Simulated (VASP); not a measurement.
Computed with PBE GGA, VASP's PBE PAW potentials (set 64) (plane waves; VASP).

VASP ran on this input.

KPOINTS:
```
Automatic mesh
0
Gamma
9 6 1
0 0 0
```

INCAR:
```
SYSTEM = AuZn(110) slab
PREC = Normal; ENCUT = 400; LREAL = F
LASPH = T
EDIFF = 1E-5; NELM = 100; NELMIN = 4
ALGO = Normal; LMAXMIX = 6
ISMEAR = 1; SIGMA = 0.1
GGA = PE
IBRION = 2; NSW = 50; ISIF = 2
EDIFFG = -0.03
LWAVE = T; LCHARG = F
DIPOL = 0.5 0.5 0.5
LDIPOL = T; IDIPOL = 3
```

File POSCAR:
```
AuZn(110) slab
1
    3.1858868945     0.0000000000     0.0000000000
    0.0000000000     4.5055247361     0.0000000000
    0.0000000000     0.0000000000    30.9402260444
Zn Au
7 7
Direct
  0.5000000000   0.0000000000   0.2815700000
  0.5000000000   0.5000000000   0.3543800000
  0.5000000000   0.0000000000   0.4271900000
  0.5000000000   0.5000000000   0.5000000000
  0.5000000000   0.0000000000   0.5728100000
  0.5000000000   0.5000000000   0.6456200000
  0.5000000000   0.0000000000   0.7184300000
  0.0000000000   0.5000000000   0.2815700000
  0.0000000000   0.0000000000   0.3543800000
  0.0000000000   0.5000000000   0.4271900000
  0.0000000000   0.0000000000   0.5000000000
  0.0000000000   0.5000000000   0.5728100000
  0.0000000000   0.0000000000   0.6456200000
  0.0000000000   0.5000000000   0.7184300000
```

POTCAR, in this order: Zn Au (PBE.64 set). Program: vasp_std.

**Question.** What will the output report for the number of irreducible k-points (NKPTS), largest plane-wave count, number of space-group operations, FFT grid (NGX, NGY, NGZ)?

**Answer.** 
```json
{
 "number of irreducible k-points (NKPTS)": "20",
 "largest_plane_wave_count": "8126",
 "number_of_space_group_operations": "8",
 "FFT grid (NGX, NGY, NGZ)": "16 × 24 × 160"
}
```

The cell is a thin slab with vacuum, built from AuZn (CsCl type): (110) face.
